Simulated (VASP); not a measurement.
```yaml
crystal:
  lattice:
    - [0.00000, 2.08765, 2.08765]
    - [2.07727, 0.00000, 2.08765]
    - [2.07727, 2.08765, 0.00000]
  atoms:
    - { symbol: Au, position: [0.00000, 0.00000, 0.00000] }
```

Method: PBE GGA, VASP's PBE PAW potentials (set 64) (plane waves; VASP). Settings: 480 eV cut-off, 14×14×14 Γ-centred mesh, first-order Methfessel-Paxton smearing of 0.10 eV, potentials Au.

Q: Give the stress tensor in GPa (positive for a compressed cell).

A: 
```
-1.20   0.00   0.00
 0.00  -1.40   0.00
 0.00   0.00  -1.40
```
The pressure is its mean diagonal, -1.33 GPa.

The compound is Au in the fcc structure. This cell was strained or had an atom moved on purpose.
